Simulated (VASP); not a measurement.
# Tc3Rh (Pm-3m) in VASP: a series of runs

The runs below take Tc3Rh through single point, relaxation of volume and atoms at fixed shape, with PBEsol.

Program: VASP 6.6.1. These are calculated values, not measurements. Logs are shortened: lines on timing, memory, paths and dates and some standing lists are left out, and cuts for length are marked.

### Step 1. The cell of the first run

Symmetry: Pm-3m, No. 221, cubic system. Conventional cell: a = 3.811 Å, b = 3.811 Å, c = 3.811 Å, α = 90.00°, β = 90.00°, γ = 90.00°. Tc (site symmetry 4/mmm) has 8 Tc at 2.69 Å and 4 Rh at 2.69 Å within 3.6 Å. Rh (site symmetry m-3m) has 12 Tc at 2.69 Å within 3.6 Å.

### Step 2. Single point, PBEsol

Contents of INCAR:

```
SYSTEM = Tc3Rh
  ALGO = Normal
  EDIFF = 1E-6
  ENCUT = 520
  GGA = PS
  ISIF = 2
  ISMEAR = -1
  LASPH = .True.
  LCHARG = .False.
  LREAL = .False.
  LWAVE = .False.
  NBANDS = 35
  NELM = 80
  PREC = Accurate
  SIGMA = 0.05
```

Contents of KPOINTS:

```
k-points
0
Gamma
  6 6 6
  0 0 0
```

Contents of POSCAR:

```
Tc3Rh
1.0
    3.8112355968      0.0000000000      0.0000000000
    0.0000000000      3.8112355968      0.0000000000
    0.0000000000      0.0000000000      3.8112355968
Tc Rh
3 1
Direct
    0.0000000000      0.0000000000      0.0000000000
    0.0000000000      0.5000000000      0.5000000000
    0.5000000000      0.0000000000      0.5000000000
    0.5000000000      0.5000000000      0.0000000000
```

Potentials or basis: VASP PAW PBE potentials, release 64 (Tc_pv, Rh_pv).

On the command line:

```sh
$ cat potpaw_PBE.64/Tc_pv/POTCAR potpaw_PBE.64/Rh_pv/POTCAR > POTCAR
$ mpirun -np 1 vasp_std > vasp.out
```

OUTCAR:

```text
SYSTEM = Tc3Rh
   EDIFF = 1E-6
   ENCUT = 520
   GGA = PS
   ISIF = 2
   ISMEAR = -1
   LASPH = .True.
   LREAL = .False.
   NELM = 80
   PREC = Accurate

 ion  position               nearest neighbor table
   1  0.000  0.000  0.000-   2 2.69   3 2.69   4 2.69   2 2.69   3 2.69   2 2.69   4 2.69   2 2.69
                             3 2.69   4 2.69   3 2.69   4 2.69
   2  0.000  0.500  0.500-   1 2.69   3 2.69   4 2.69   1 2.69   4 2.69   1 2.69   3 2.69   1 2.69
                             3 2.69   4 2.69   4 2.69   3 2.69
   3  0.500  0.000  0.500-   1 2.69   2 2.69   4 2.69   1 2.69   4 2.69   2 2.69   4 2.69   4 2.69
                             1 2.69   2 2.69   1 2.69   2 2.69
   4  0.500  0.500  0.000-   1 2.69   2 2.69   3 2.69   2 2.69   3 2.69   1 2.69   3 2.69   3 2.69
                             1 2.69   2 2.69   2 2.69   1 2.69

  LATTYP: Found a simple cubic cell.
 ALAT       =     3.8112355968

  Lattice vectors:

 A1 = (   3.8112355968,   0.0000000000,   0.0000000000)
 A2 = (   0.0000000000,   3.8112355968,   0.0000000000)
 A3 = (   0.0000000000,   0.0000000000,   3.8112355968)

Analysis of symmetry for initial positions (statically):
=====================================================================
 Subroutine PRICEL returns:
 Original cell was already a primitive cell.

 Routine SETGRP: Setting up the symmetry group for a
 simple cubic supercell.

 Subroutine GETGRP returns: Found 48 space group operations
 (whereof 16 operations were pure point group operations)
 out of a pool of 48 trial point group operations.

The static configuration has the point symmetry D_4h.
 The point group associated with its full space group is O_h .

Analysis of symmetry for dynamics (positions and initial velocities):
=====================================================================
 Subroutine PRICEL returns:
 Original cell was already a primitive cell.

 Routine SETGRP: Setting up the symmetry group for a
 simple cubic supercell.

 Subroutine GETGRP returns: Found 48 space group operations
 (whereof 16 operations were pure point group operations)
 out of a pool of 48 trial point group operations.

The dynamic configuration has the point symmetry D_4h.
 The point group associated with its full space group is O_h .

 Subroutine INISYM returns: Found 48 space group operations
 (whereof 16 operations are pure point group operations),
 and found     1 'primitive' translations

----------------------------------------------------------------------------------------

                                     Primitive cell

  volume of cell :      55.3602

  direct lattice vectors                    reciprocal lattice vectors
     3.811235597  0.000000000  0.000000000     0.262382100  0.000000000  0.000000000
     0.000000000  3.811235597  0.000000000     0.000000000  0.262382100  0.000000000
     0.000000000  0.000000000  3.811235597     0.000000000  0.000000000  0.262382100

  length of vectors
     3.811235597  3.811235597  3.811235597     0.262382100  0.262382100  0.262382100

  position of ions in fractional coordinates (direct lattice)
     0.000000000  0.000000000  0.000000000
     0.000000000  0.500000000  0.500000000
     0.500000000  0.000000000  0.500000000
     0.500000000  0.500000000  0.000000000

  ion indices of the primitive-cell ions
   primitive index   ion index
                 1           1
                 2           2
                 3           3
                 4           4

----------------------------------------------------------------------------------------

 KPOINTS: k-points

Automatic generation of k-mesh.
 Grid dimensions read from file:
 generate k-points for:    6    6    6

 Generating k-lattice:

  Cartesian coordinates                     Fractional coordinates (reciprocal lattice)
     0.043730350  0.000000000  0.000000000     0.166666667  0.000000000  0.000000000
     0.000000000  0.043730350  0.000000000     0.000000000  0.166666667  0.000000000
     0.000000000  0.000000000  0.043730350     0.000000000  0.000000000  0.166666667

  Length of vectors
     0.043730350  0.043730350  0.043730350

  Shift w.r.t. Gamma in fractional coordinates (k-lattice)
     0.000000000  0.000000000  0.000000000

 Subroutine IBZKPT returns following result:
 ===========================================

 Found     20 irreducible k-points:

 Following reciprocal coordinates:
            Coordinates               Weight
  0.000000  0.000000  0.000000      1.000000
  0.166667  0.000000  0.000000      6.000000
  0.333333  0.000000  0.000000      6.000000
  0.500000  0.000000  0.000000      3.000000
  0.166667  0.166667  0.000000     12.000000
  0.333333  0.166667  0.000000     24.000000
[... 12 lines left out ...]
  0.500000  0.500000  0.333333      6.000000
  0.500000  0.500000  0.500000      1.000000
   k-points           NKPTS =     20   k-points in BZ     NKDIM =     20   number of bands    NBANDS=     35
   number of dos      NEDOS =    301   number of ions     NIONS =      4
   total plane-waves  NPLWV =  21952
   dimension x,y,z NGX =    28 NGY =   28 NGZ =   28
   dimension x,y,z NGXF=    56 NGYF=   56 NGZF=   56
   ions per type =               3   1
   NGX,Y,Z   is equivalent  to a cutoff of  12.21, 12.21, 12.21 a.u.
   NGXF,Y,Z  is equivalent  to a cutoff of  24.43, 24.43, 24.43 a.u.
 SYSTEM =  Tc3Rh
   PREC   = accura    normal or accurate (medium, high low for compatibility)
   ISTART =      0    job   : 0-new  1-cont  2-samecut
   ICHARG =      2    charge: 1-file 2-atom 10-const
   ISPIN  =      1    spin polarized calculation?
   LNONCOLLINEAR =      F non collinear calculations
   LSORBIT =      F    spin-orbit coupling
   LASPH  =      T    aspherical Exc in radial PAW
   ENCUT  =  520.0 eV  38.22 Ry    6.18 a.u.   7.09  7.09  7.09*2*pi/ulx,y,z
   NELM   =     80;   NELMIN=  2; NELMDL= -5     # of ELM steps
   EDIFF  = 0.1E-05   stopping-criterion for ELM
   LREAL  =      F    real-space projection
   EDIFFG = 0.1E-04   stopping-criterion for IOM
   NSW    =      0    number of steps for IOM
   IBRION =     -1    ionic relax: 0-MD 1-quasi-New 2-CG
   NFREE  =      0    steps in history (QN), initial steepest desc. (CG)
   ISIF   =      2    stress and relaxation
   ISYM   =      2    0-nonsym 1-usesym 2-fastsym
   POTIM  = 0.5000    time-step for ionic-motion
   TEBEG  =    0.0;   TEEND  =   0.0 temperature during run
   PSTRESS=    0.0 pullay stress
   NELECT =      54.0000    total number of electrons
   NUPDOWN=      -1.0000    fix difference up-down
   EMIN   =  10.00;   EMAX   =-10.00  energy-range for DOS
[... 5 lines left out ...]
     AMIX     =   0.40;   BMIX     =  1.00
     AMIX_MAG =   1.60;   BMIX_MAG =  1.00
  volume/ion in A,a.u.               =      13.84        93.40
  Fermi-wavevector in a.u.,A,eV,Ry     =   1.623580  3.068121 35.865109  2.636011
  Thomas-Fermi vector in A             =   2.717007
   LORBIT       =      0    0 simple, 1 ext, 2 COOP (PROOUT), +10 PAW based schemes
   GGA     = PS    functional components
   LHFCALC =     F    Hartree Fock is set to
   AEXX    =    0.0000 exact exchange contribution
   IVDW    =     0    specifies the selected vdW correction
   LEPSILON=     F    determine dielectric tensor
   LRPA    =     F    only Hartree local field effects (RPA)
 non-spin polarized calculation
  energy-cutoff  :      520.00
  volume of cell :       55.36
 maximum number of plane-waves:      1503
   NGX = 15   NGY = 15   NGZ = 15

 number of electron      54.0000014 magnetization

 Free energy of the ion-electron system (eV)
  ---------------------------------------------------
  ext. energy  EPLUGINS =         0.00000000
  ---------------------------------------------------
  free energy    TOTEN  =       -42.16485100 eV

  energy without entropy =      -42.13317535  energy(sigma->0) =      -42.14901317

 E-fermi :  12.9159     XC(G=0): -14.1576

 val. band max:       12.9079410049   @ k =   0.1667   0.1667   0.1667
 cond. band min:      12.9497308532   @ k =   0.1667   0.1667   0.0000
 fundamental gap:      0.0417898484
 Fermi energy:        12.9159440856

 k-point     1 :       0.0000    0.0000    0.0000
  band No.  band energies     occupation
      1     -33.7027      2.00000
      2     -33.7027      2.00000
      3     -33.7027      2.00000
      4     -26.5292      2.00000
      5     -26.5292      2.00000
      6     -26.5292      2.00000
[... 27 lines left out ...]
     34      16.6559      0.00000
     35      16.6559      0.00000

 k-point     2 :       0.1667    0.0000    0.0000
  band No.  band energies     occupation
      1     -33.7016      2.00000
      2     -33.7013      2.00000
      3     -33.7013      2.00000
      4     -26.4968      2.00000
      5     -26.4968      2.00000
      6     -26.4768      2.00000
[... 27 lines left out ...]
     34      16.4988      0.00000
     35      18.9116      0.00000

 k-point     3 :       0.3333    0.0000    0.0000
  band No.  band energies     occupation
      1     -33.6994      2.00000
      2     -33.6986      2.00000
      3     -33.6986      2.00000
      4     -26.4197      2.00000
      5     -26.4197      2.00000
      6     -26.3280      2.00000
[... 27 lines left out ...]
     34      16.5018      0.00000
     35      21.4200      0.00000
[... 571 lines left out ...]
 k-point    19 :       0.5000    0.5000    0.3333
  band No.  band energies     occupation
      1     -33.7126      2.00000
      2     -33.7126      2.00000
      3     -33.7092      2.00000
      4     -26.7968      2.00000
      5     -26.4405      2.00000
      6     -26.3802      2.00000
[... 27 lines left out ...]
     34      16.1077      0.00000
     35      16.8205      0.00000

 k-point    20 :       0.5000    0.5000    0.5000
  band No.  band energies     occupation
      1     -33.7148      2.00000
      2     -33.7148      2.00000
      3     -33.7148      2.00000
      4     -26.8669      2.00000
      5     -26.4314      2.00000
      6     -26.4314      2.00000
[... 27 lines left out ...]
     34      15.8900      0.00000
     35      15.8900      0.00000

------------------------ aborting loop because EDIFF is reached ----------------------------------------

  FORCE on cell =-STRESS in cart. coord.  units (eV):
  Direction    XX          YY          ZZ          XY          YZ          ZX
  --------------------------------------------------------------------------------------
  -------------------------------------------------------------------------------------
  Total       -0.1900400     -0.1900400     -0.1900400      0.0000000     -0.0000000      0.0000000
  in kB       -5.4999447     -5.4999447     -5.4999447      0.0000000     -0.0000000      0.0000000
  external PRESSURE =      -5.4999447 kB  Pullay stress =       0.0000000 kB

 VOLUME and BASIS-vectors are now :
 -----------------------------------------------------------------------------
  energy-cutoff  :      520.00
  volume of cell :       55.36
      direct lattice vectors                 reciprocal lattice vectors
     3.811235597  0.000000000  0.000000000     0.262382100  0.000000000  0.000000000
     0.000000000  3.811235597  0.000000000     0.000000000  0.262382100  0.000000000
     0.000000000  0.000000000  3.811235597     0.000000000  0.000000000  0.262382100

 POSITION                                       TOTAL-FORCE (eV/Angst)
 -----------------------------------------------------------------------------------
      0.00000      0.00000      0.00000         0.000000      0.000000      0.000000
      0.00000      1.90562      1.90562         0.000000      0.000000      0.000000
      1.90562      0.00000      1.90562         0.000000      0.000000      0.000000
      1.90562      1.90562      0.00000         0.000000      0.000000      0.000000
 -----------------------------------------------------------------------------------
    total drift:                                0.000000      0.000000      0.000000

  FREE ENERGIE OF THE ION-ELECTRON SYSTEM (eV)
  ---------------------------------------------------
  free  energy   TOTEN  =       -42.1648510013 eV

  energy  without entropy=      -42.1331753487  energy(sigma->0) =      -42.14901317
```

Run time: 39 s. Hardware: 1 thread of Intel Xeon 6975P-C, shared host; peak memory 0.17 GiB.

What came out:

- Free energy: -42.1649 eV
- Pressure: -0.5 GPa
- Band gap on the k mesh: zero (bands 27 and 28 overlap by 3.51 eV)

Caveat: the PAW data sets were made with another functional, which shifts forces and pressure a little.

### Step 3. Relaxation of volume and atoms at fixed shape, PBEsol

This run uses another cell than the first one, of 14.13 Å³/atom.

Contents of INCAR:

```
SYSTEM = Tc3Rh
  ALGO = Normal
  EDIFF = 1E-7
  EDIFFG = -0.02
  ENCUT = 600
  GGA = PS
  IBRION = 2
  ISIF = 8
  ISMEAR = -1
  LASPH = .TRUE.
  LCHARG = .FALSE.
  LREAL = .FALSE.
  LWAVE = .FALSE.
  NELM = 100
  NSW = 80
  PREC = Accurate
  SIGMA = 0.05
```

Contents of KPOINTS:

```
k-points
0
G
  6 6 6
  0 0 0
```

Contents of POSCAR:

```
Tc3Rh
1.0
    3.8375000000      0.0000000000      0.0000000000
    0.0000000000      3.8375000000      0.0000000000
    0.0000000000      0.0000000000      3.8375000000
Tc Rh
3 1
Direct
    0.0000000000      0.0000000000      0.0000000000
    0.0000000000      0.5000000000      0.5000000000
    0.5000000000      0.0000000000      0.5000000000
    0.5000000000      0.5000000000      0.0000000000
```

Potentials or basis: VASP PAW PBE potentials, release 64 (Tc_pv, Rh_pv).

On the command line:

```sh
$ cat potpaw_PBE.64/Tc_pv/POTCAR potpaw_PBE.64/Rh_pv/POTCAR > POTCAR
$ mpirun -np 1 vasp_std > vasp.out
```

OUTCAR:

```text
SYSTEM = Tc3Rh
   EDIFF = 1E-7
   EDIFFG = -0.02
   ENCUT = 600
   GGA = PS
   IBRION = 2
   ISIF = 8
   ISMEAR = -1
   LASPH = .TRUE.
   LREAL = .FALSE.
   NELM = 100
   NSW = 80
   PREC = Accurate

 ion  position               nearest neighbor table
   1  0.000  0.000  0.000-   2 2.71   3 2.71   4 2.71   2 2.71   3 2.71   2 2.71   4 2.71   2 2.71
                             3 2.71   4 2.71   3 2.71   4 2.71
   2  0.000  0.500  0.500-   1 2.71   3 2.71   4 2.71   1 2.71   4 2.71   1 2.71   3 2.71   1 2.71
                             3 2.71   4 2.71   4 2.71   3 2.71
   3  0.500  0.000  0.500-   1 2.71   2 2.71   4 2.71   1 2.71   4 2.71   2 2.71   4 2.71   4 2.71
                             1 2.71   2 2.71   1 2.71   2 2.71
   4  0.500  0.500  0.000-   1 2.71   2 2.71   3 2.71   2 2.71   3 2.71   1 2.71   3 2.71   3 2.71
                             1 2.71   2 2.71   2 2.71   1 2.71

  LATTYP: Found a simple cubic cell.
 ALAT       =     3.8375000000

  Lattice vectors:

 A1 = (   3.8375000000,   0.0000000000,   0.0000000000)
 A2 = (   0.0000000000,   3.8375000000,   0.0000000000)
 A3 = (   0.0000000000,   0.0000000000,   3.8375000000)

Analysis of symmetry for initial positions (statically):
=====================================================================
 Subroutine PRICEL returns:
 Original cell was already a primitive cell.

 Routine SETGRP: Setting up the symmetry group for a
 simple cubic supercell.
[... 160 lines left out ...]

 number of electron      54.0000009 magnetization

 Free energy of the ion-electron system (eV)
  ---------------------------------------------------
  ext. energy  EPLUGINS =         0.00000000
  ---------------------------------------------------
  free energy    TOTEN  =       -42.14067428 eV

  energy without entropy =      -42.10825654  energy(sigma->0) =      -42.12446541

------------------------ aborting loop because EDIFF is reached ----------------------------------------

  FORCE on cell =-STRESS in cart. coord.  units (eV):
  Direction    XX          YY          ZZ          XY          YZ          ZX
  --------------------------------------------------------------------------------------
  -------------------------------------------------------------------------------------
  Total       -2.4200832     -2.4200832     -2.4200832      0.0000000      0.0000000      0.0000000
  in kB      -68.6113114    -68.6113114    -68.6113114      0.0000000      0.0000000      0.0000000
  external PRESSURE =     -68.6113114 kB  Pullay stress =       0.0000000 kB
[... 63 lines left out ...]
--------------------------------------- Ionic step        3  -------------------------------------------

 number of electron      54.0000005 magnetization

 Free energy of the ion-electron system (eV)
  ---------------------------------------------------
  ext. energy  EPLUGINS =         0.00000000
  ---------------------------------------------------
  free energy    TOTEN  =       -42.16766046 eV

  energy without entropy =      -42.13601247  energy(sigma->0) =      -42.15183646

 E-fermi :  12.9312     XC(G=0): -14.1626

 val. band max:       12.9234168247   @ k =   0.1667   0.1667   0.1667
 cond. band min:      12.9655188304   @ k =   0.1667   0.1667   0.0000
 fundamental gap:      0.0421020058
 Fermi energy:        12.9312457982

 k-point     1 :       0.0000    0.0000    0.0000
  band No.  band energies     occupation
      1     -33.6899      2.00000
      2     -33.6899      2.00000
      3     -33.6899      2.00000
      4     -26.5155      2.00000
      5     -26.5155      2.00000
      6     -26.5155      2.00000
[... 720 lines left out ...]
  FREE ENERGIE OF THE ION-ELECTRON SYSTEM (eV)
  ---------------------------------------------------
  free  energy   TOTEN  =       -42.1676604550 eV

  energy  without entropy=      -42.1360124705  energy(sigma->0) =      -42.15183646

 reached required accuracy - stopping structural energy minimisation
```

Wall time 2.2 min (1 thread of Intel Xeon 6975P-C, shared host); peak memory 0.21 GiB.

Results:

| Item | Value |
| --- | --- |
| Free energy | -42.1677 eV |
| Relaxed volume | 13.83 Å³/atom |
| Relaxed cell | a = 3.810 Å, b = 3.810 Å, c = 3.810 Å, α = 90.00°, β = 90.00°, γ = 90.00° |
| Space group after relaxing (to 0.1 Å) | Pm-3m (No. 221) |
| Energy gained by relaxing | 6.7 meV/atom |
| Ionic steps | 3 |
| Pressure after relaxing | -0.2 GPa |
| Band gap on the k mesh | zero (bands 27 and 28 overlap by 3.52 eV) |

Step by step:
```csv
step,energy change (eV),largest force (eV/Å),pressure (GPa),volume (Å³)
1,0.0000,0.0000,-6.86,56.51
2,0.2395,0.0000,25.43,51.71
3,-0.0270,0.0000,-0.20,55.31
```

Final structure:
```
Tc Rh
1.0
     3.81014    0.00000    0.00000
     0.00000    3.81014    0.00000
     0.00000    0.00000    3.81014
Tc Rh
3 1
Direct
  0.00000 0.00000 0.00000
  0.00000 0.50000 0.50000
  0.50000 0.00000 0.50000
  0.50000 0.50000 0.00000
```

Caveat: the PAW data sets were made with another functional, which shifts forces and pressure a little.
